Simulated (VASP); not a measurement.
# HgTe in VASP: how settings move the PBE single point

Aim: see what changed inputs do to the PBE single point of HgTe built on the zincblende prototype, under -4.0 % equal strain in all directions.

The runs shown are made with VASP 6.6.1. PAW datasets, plane waves. Calculated at 0 K for a non-magnetic cell.

**1. The cell**

The cell comes from an earlier relaxation with r2SCAN in another program.

Space group F-43m (No. 216), cubic; conventional cell a = 6.315 Å, 31.48 Å³ an atom. Near Hg stand 4 Te at 2.73 Å; near Te stand 4 Hg at 2.73 Å.

Coordinates:

```cif
data_structure
_symmetry_space_group_name_H-M 'P 1'
_symmetry_Int_Tables_number 1
_cell_length_a 4.4655
_cell_length_b 4.4655
_cell_length_c 4.4655
_cell_angle_alpha 60.000
_cell_angle_beta 60.000
_cell_angle_gamma 60.000
_cell_volume 62.96
loop_
_atom_site_label
_atom_site_type_symbol
_atom_site_fract_x
_atom_site_fract_y
_atom_site_fract_z
_atom_site_occupancy
Hg1 Hg 0.00000 0.00000 0.00000 1
Te1 Te 0.25000 0.25000 0.25000 1
```

**2. The reference run**

Input file INCAR:

```
ENCUT = 520.000000
SIGMA = 0.020000
EDIFF = 1.00e-07
GGA = PE
PREC = Accurate
IBRION = -1
ISIF = 2
ISMEAR = -1
NBANDS = 16
NELM = 120
NSW = 0
LASPH = .TRUE.
LCHARG = .FALSE.
LWAVE = .FALSE.
LREAL = .FALSE.
```

Input file KPOINTS:

```
KPOINTS created by Atomic Simulation Environment
0
Gamma
6 6 6
0 0 0
```

Input file POSCAR:

```
Hg Te
 1.0000000000000000
     0.0000000000000000    3.1575915708000002    3.1575915708000002
     3.1575915708000002    0.0000000000000000    3.1575915708000002
     3.1575915708000002    3.1575915708000002    0.0000000000000000
 Hg  Te
   1   1
Cartesian
  0.0000000000000000  0.0000000000000000  0.0000000000000000
  1.5787957854000001  1.5787957854000001  1.5787957854000001
```

A file KPOINTS_OPT adds named points for the levels; it doesn't enter the self-consistent loop.

Potentials: the recommended PBE PAW datasets, 18 valence electrons.

Run with:

```
mpirun -np 1 vasp_std
```

The closing lines of the self-consistent loop in OSZICAR:

```text
DAV:  12    -0.340615457022E+01    0.27113E-05   -0.52210E-06   576   0.243E-02    0.235E-02
DAV:  13    -0.340615409496E+01    0.47526E-06   -0.17141E-06   624   0.771E-03    0.212E-03
DAV:  14    -0.340615410066E+01   -0.57034E-08   -0.19171E-07   592   0.414E-03
   1 F= -.34061541E+01 E0= -.34059773E+01  d E =-.353620E-03
```

Wall time 20 s (1 MPI rank of Intel Xeon Platinum 8488C, shared host); peak memory 0.21 GiB.

Values of the reference: energy (σ→0) -3.4060 eV, pressure 8.14 GPa, gap on the mesh 0.00 eV.

**3. Variant 1**

Input file INCAR:

```
SIGMA = 0.020000
EDIFF = 1.00e-07
GGA = PE
PREC = Accurate
IBRION = -1
ISIF = 2
ISMEAR = -1
NELM = 120
NSW = 0
LASPH = .TRUE.
LCHARG = .FALSE.
LWAVE = .FALSE.
LREAL = .FALSE.
ENCUT = 250
NBANDS = 10
```

KPOINTS is that of step 2.

POSCAR is that of step 2.

Run with:

```
mpirun -np 1 vasp_std
```

Standard output, without the iteration lines:

```text
POSCAR found type information on POSCAR HgTe
 POSCAR found :  2 types and       2 ions
 LDA part: xc-table for (Slater+PW92), standard interpolation
 POSCAR, INCAR and KPOINTS ok, starting setup
 FFT: planning ... GRIDC
 FFT: planning ... GRID_SOFT
 FFT: planning ... GRID
 WAVECAR not read
 entering main loop
 -----------------------------------------------------------------------------
|                                                                             |
|           W    W    AA    RRRRR   N    N  II  N    N   GGGG   !!!           |
|           W    W   A  A   R    R  NN   N  II  NN   N  G    G  !!!           |
|           W    W  A    A  R    R  N N  N  II  N N  N  G       !!!           |
|           W WW W  AAAAAA  RRRRR   N  N N  II  N  N N  G  GGG   !            |
|           WW  WW  A    A  R   R   N   NN  II  N   NN  G    G                |
|           W    W  A    A  R    R  N    N  II  N    N   GGGG   !!!           |
|                                                                             |
|     Your highest band is occupied at some k-points! Unless you are          |
|     performing a calculation for an insulator or semiconductor, without     |
|     unoccupied bands, you have included TOO FEW BANDS!! Please increase     |
|     the parameter NBANDS in file INCAR to ensure that the highest band      |
|     is unoccupied at all k-points. It is always recommended to include      |
|     a few unoccupied bands to accelerate the convergence of                 |
|     molecular-dynamics runs (even for insulators or semiconductors),        |
|     since the presence of unoccupied bands improves wavefunction            |
|     prediction and helps to suppress 'band-crossings'.                      |
|                                                                             |
 -----------------------------------------------------------------------------
```

OSZICAR:

```text
N       E                     dE             d eps       ncg     rms          rms(c)
DAV:   1     0.700494279245E+02    0.70049E+02   -0.56508E+03   340   0.846E+02
DAV:   2    -0.444762547090E+00   -0.70494E+02   -0.69341E+02   356   0.242E+02
DAV:   3    -0.358907884628E+01   -0.31443E+01   -0.31374E+01   356   0.503E+01
DAV:   4    -0.363024414036E+01   -0.41165E-01   -0.41146E-01   418   0.553E+00
DAV:   5    -0.363065430941E+01   -0.41017E-03   -0.41014E-03   354   0.377E-01    0.906E+00
DAV:   6    -0.341585110403E+01    0.21480E+00   -0.66474E-01   330   0.134E+01    0.694E+00
DAV:   7    -0.340591193092E+01    0.99392E-02   -0.16682E-01   326   0.383E+00    0.242E+00
DAV:   8    -0.340398853574E+01    0.19234E-02   -0.18120E-02   344   0.215E+00    0.769E-01
DAV:   9    -0.340397327502E+01    0.15261E-04   -0.12694E-03   336   0.527E-01    0.202E-01
DAV:  10    -0.340398332708E+01   -0.10052E-04   -0.17747E-04   364   0.148E-01    0.446E-02
DAV:  11    -0.340399919471E+01   -0.15868E-04   -0.72069E-05   330   0.107E-01    0.417E-02
DAV:  12    -0.340399644510E+01    0.27496E-05   -0.10184E-05   342   0.499E-02    0.209E-02
DAV:  13    -0.340399599759E+01    0.44751E-06   -0.34254E-06   348   0.163E-02    0.998E-03
DAV:  14    -0.340399624509E+01   -0.24750E-06   -0.40409E-07   332   0.557E-03    0.354E-03
DAV:  15    -0.340399638192E+01   -0.13683E-06   -0.28299E-08   160   0.183E-03    0.196E-03
DAV:  16    -0.340399636413E+01    0.17785E-07   -0.15239E-08   160   0.106E-03
   1 F= -.34039964E+01 E0= -.34038196E+01  d E =-.353620E-03
```

Parts of OUTCAR:

```text
k-points           NKPTS =     16   k-points in BZ     NKDIM =     16   number of bands    NBANDS=     10

   NELECT =      18.0000    total number of electrons

   dimension x,y,z NGX =    24 NGY =   24 NGZ =   24
   dimension x,y,z NGXF=    48 NGYF=   48 NGZF=   48

  energy-cutoff  :      250.00
  volume of cell :       62.96
      direct lattice vectors                 reciprocal lattice vectors
     0.000000000  3.157591571  3.157591571    -0.158348535  0.158348535  0.158348535
     3.157591571  0.000000000  3.157591571     0.158348535 -0.158348535  0.158348535
     3.157591571  3.157591571  0.000000000     0.158348535  0.158348535 -0.158348535

 k-points in reciprocal lattice and weights: KPOINTS created by Atomic Simulation Env
   0.00000000  0.00000000  0.00000000       0.005
   0.16666667  0.00000000  0.00000000       0.037
   0.33333333  0.00000000  0.00000000       0.037
   0.50000000  0.00000000  0.00000000       0.019
   0.16666667  0.16666667  0.00000000       0.028
   0.33333333  0.16666667  0.00000000       0.111
   0.50000000  0.16666667  0.00000000       0.111
  -0.33333333  0.16666667  0.00000000       0.111
[... 8 more k-points ...]

 E-fermi :   3.8997

 k-point     1 :       0.0000    0.0000    0.0000
  band No.  band energies     occupation
      1      -8.6439      2.00000
      2      -3.9042      2.00000
      3      -3.9042      2.00000
      4      -3.9042      2.00000
      5      -3.2839      2.00000
      6      -3.2839      2.00000
      7       3.3268      2.00000
      8       3.8859      1.33334
      9       3.8859      1.33333
     10       3.8859      1.33333

 k-point     2 :       0.1667    0.0000    0.0000
  band No.  band energies     occupation
      1      -8.4907      2.00000
      2      -3.8621      2.00000
      3      -3.8621      2.00000
      4      -3.8510      2.00000
      5      -3.2879      2.00000
      6      -3.2879      2.00000
      7       1.4550      2.00000
      8       3.5455      2.00000
      9       3.5455      2.00000
     10       4.7592      0.00000

 k-point     3 :       0.3333    0.0000    0.0000
  band No.  band energies     occupation
      1      -8.1593      2.00000
      2      -3.7893      2.00000
      3      -3.7893      2.00000
      4      -3.5413      2.00000
      5      -3.2770      2.00000
      6      -3.2770      2.00000
      7      -0.7325      2.00000
      8       2.9899      2.00000
      9       2.9899      2.00000
     10       4.6946      0.00000

 k-point     4 :       0.5000    0.0000    0.0000
  band No.  band energies     occupation
      1      -7.9801      2.00000
      2      -3.7615      2.00000
      3      -3.7615      2.00000
      4      -3.2591      2.00000
      5      -3.2591      2.00000
      6      -2.9328      2.00000
      7      -2.1020      2.00000
      8       2.7472      2.00000
      9       2.7472      2.00000
     10       4.5833      0.00000

[... the tables of k-points 5 to 16 left out ...]

  Total        3.1653445      3.1653445      3.1653445     -0.0000000      0.0000000     -0.0000000
  in kB       80.5440945     80.5440945     80.5440945     -0.0000000      0.0000000     -0.0000000
  external PRESSURE =      80.5440945 kB  Pullay stress =       0.0000000 kB

 POSITION                                       TOTAL-FORCE (eV/Angst)
 -----------------------------------------------------------------------------------
      0.00000      0.00000      0.00000        -0.000000     -0.000000     -0.000000
      1.57880      1.57880      1.57880         0.000000      0.000000      0.000000
 -----------------------------------------------------------------------------------
    total drift:                               -0.000000     -0.000000     -0.000001

  FREE ENERGIE OF THE ION-ELECTRON SYSTEM (eV)
  ---------------------------------------------------
  free  energy   TOTEN  =        -3.4039963641 eV

  energy  without entropy=       -3.4036427441  energy(sigma->0) =       -3.40381955
```

It took 5.3 s on 1 MPI rank of Intel Xeon Platinum 8488C, shared host; peak memory 0.13 GiB.

Changed: ENCUT = 250, NBANDS = 10. VASP runs to the end. Against the reference the energy moves by +1.1 meV/atom.

**4. Variant 2**

Changes to INCAR since step 2:

```diff
@@ -3,3 +3,2 @@
 EDIFF = 1.00e-07
-GGA = PE
 PREC = Accurate
@@ -15 +14,3 @@
 LREAL = .FALSE.
+ISYM = 1
+METAGGA = RSCAN
```

KPOINTS is that of step 2.

POSCAR is that of step 2.

Run with:

```
mpirun -np 1 vasp_std
```

Standard output, without the iteration lines:

```text
POSCAR found type information on POSCAR HgTe
 POSCAR found :  2 types and       2 ions
 -----------------------------------------------------------------------------
|                                                                             |
|                                                                             |
|     You enforced a specific xc type in the INCAR file but a different       |
|     I HOPE YOU KNOW WHAT YOU ARE DOING!                                     |
|                                                                             |
 -----------------------------------------------------------------------------

 LDA part: xc-table for (None), standard interpolation
 POSCAR, INCAR and KPOINTS ok, starting setup
 FFT: planning ... GRIDC
 FFT: planning ... GRID_SOFT
 FFT: planning ... GRID
 WAVECAR not read
 entering main loop
```

OSZICAR:

```text
N       E                     dE             d eps       ncg     rms          rms(c)
DAV:   1    -0.273048237362E+02   -0.27305E+02   -0.81158E+03   512   0.990E+02
DAV:   2    -0.138215578068E+03   -0.11091E+03   -0.10319E+03   592   0.238E+02
DAV:   3    -0.141812467192E+03   -0.35969E+01   -0.35903E+01   624   0.448E+01
DAV:   4    -0.141839838445E+03   -0.27371E-01   -0.27369E-01   736   0.366E+00
DAV:   5    -0.141840116550E+03   -0.27811E-03   -0.27810E-03   664   0.285E-01    0.854E+00
DAV:   6    -0.137073005716E+03    0.47671E+01   -0.23486E+00   584   0.198E+01    0.937E+00
DAV:   7    -0.137066639557E+03    0.63662E-02   -0.10515E-01   632   0.320E+00    0.602E+00
DAV:   8    -0.137069883022E+03   -0.32435E-02   -0.41132E-02   584   0.212E+00    0.112E+00
DAV:   9    -0.137070909953E+03   -0.10269E-02   -0.29700E-03   648   0.493E-01    0.263E-01
DAV:  10    -0.137070684106E+03    0.22585E-03   -0.10313E-03   632   0.366E-01    0.580E-02
DAV:  11    -0.137070689000E+03   -0.48938E-05   -0.10383E-04   640   0.801E-02    0.343E-02
DAV:  12    -0.137070690686E+03   -0.16867E-05   -0.98519E-06   696   0.288E-02    0.981E-03
DAV:  13    -0.137070690437E+03    0.24908E-06   -0.19330E-06   576   0.122E-02    0.134E-02
DAV:  14    -0.137070690423E+03    0.13923E-07   -0.85932E-07   592   0.127E-02
   1 F= -.13707069E+03 E0= -.13707051E+03  d E =-.353640E-03
```

OUTCAR, selected sections:

```text
k-points           NKPTS =     16   k-points in BZ     NKDIM =     16   number of bands    NBANDS=     16

   NELECT =      18.0000    total number of electrons

   dimension x,y,z NGX =    36 NGY =   36 NGZ =   36
   dimension x,y,z NGXF=    72 NGYF=   72 NGZF=   72

  energy-cutoff  :      520.00
  volume of cell :       62.96
      direct lattice vectors                 reciprocal lattice vectors
     0.000000000  3.157591571  3.157591571    -0.158348535  0.158348535  0.158348535
     3.157591571  0.000000000  3.157591571     0.158348535 -0.158348535  0.158348535
     3.157591571  3.157591571  0.000000000     0.158348535  0.158348535 -0.158348535

 k-points in reciprocal lattice and weights: KPOINTS created by Atomic Simulation Env
   0.00000000  0.00000000  0.00000000       0.005
   0.16666667  0.00000000  0.00000000       0.037
   0.33333333  0.00000000  0.00000000       0.037
   0.50000000  0.00000000  0.00000000       0.019
   0.16666667  0.16666667  0.00000000       0.028
   0.33333333  0.16666667  0.00000000       0.111
   0.50000000  0.16666667  0.00000000       0.111
  -0.33333333  0.16666667  0.00000000       0.111
[... 8 more k-points ...]

 E-fermi :   3.6394

 k-point     1 :       0.0000    0.0000    0.0000
  band No.  band energies     occupation
      1      -9.3314      2.00000
      2      -4.5044      2.00000
      3      -4.5044      2.00000
      4      -4.5044      2.00000
      5      -3.8477      2.00000
      6      -3.8477      2.00000
      7       3.4079      1.99998
      8       3.6256      1.33334
      9       3.6256      1.33334
     10       3.6256      1.33334
     11       8.0379      0.00000
     12       8.0379      0.00000
     13       8.0379      0.00000
     14      10.4220      0.00000
     15      13.7530      0.00000
     16      13.7530      0.00000

 k-point     2 :       0.1667    0.0000    0.0000
  band No.  band energies     occupation
      1      -9.1713      2.00000
      2      -4.4602      2.00000
      3      -4.4602      2.00000
      4      -4.4426      2.00000
      5      -3.8515      2.00000
      6      -3.8515      2.00000
      7       1.2323      2.00000
      8       3.2773      2.00000
      9       3.2773      2.00000
     10       4.7608      0.00000
     11       8.1843      0.00000
     12       8.4671      0.00000
     13       8.4671      0.00000
     14      11.7877      0.00000
     15      12.6065      0.00000
     16      12.6065      0.00000

 k-point     3 :       0.3333    0.0000    0.0000
  band No.  band energies     occupation
      1      -8.8256      2.00000
      2      -4.3830      2.00000
      3      -4.3830      2.00000
      4      -4.1045      2.00000
      5      -3.8403      2.00000
      6      -3.8403      2.00000
      7      -1.0930      2.00000
      8       2.7036      2.00000
      9       2.7036      2.00000
     10       4.7080      0.00000
     11       8.8883      0.00000
     12       8.8883      0.00000
     13       9.9655      0.00000
     14      11.4632      0.00000
     15      12.9904      0.00000
     16      12.9904      0.00000

[... the tables of k-points 4 to 16 left out ...]

  Total        2.7173524      2.7173524      2.7173524      0.0000000      0.0000000      0.0000000
  in kB       69.1446671     69.1446671     69.1446671      0.0000000      0.0000000      0.0000000
  external PRESSURE =      69.1446671 kB  Pullay stress =       0.0000000 kB

 POSITION                                       TOTAL-FORCE (eV/Angst)
 -----------------------------------------------------------------------------------
      0.00000      0.00000      0.00000         0.000000      0.000000      0.000000
      1.57880      1.57880      1.57880        -0.000000     -0.000000     -0.000000
 -----------------------------------------------------------------------------------
    total drift:                               -0.000000     -0.000000     -0.000000

  FREE ENERGIE OF THE ION-ELECTRON SYSTEM (eV)
  ---------------------------------------------------
  free  energy   TOTEN  =      -137.0706904233 eV

  energy  without entropy=     -137.0703367828  energy(sigma->0) =     -137.07051360
```

It took 49 s on 1 MPI rank of Intel Xeon Platinum 8488C, shared host; peak memory 0.22 GiB.

Changed: ISYM = 1, METAGGA = RSCAN. The run ends normally. Its total energy is on another scale than the reference's; the pressure goes from 8.1 to 6.9 GPa. The functional is now rSCAN, on datasets made with PBE.

(Continued in part 2 of 2.)
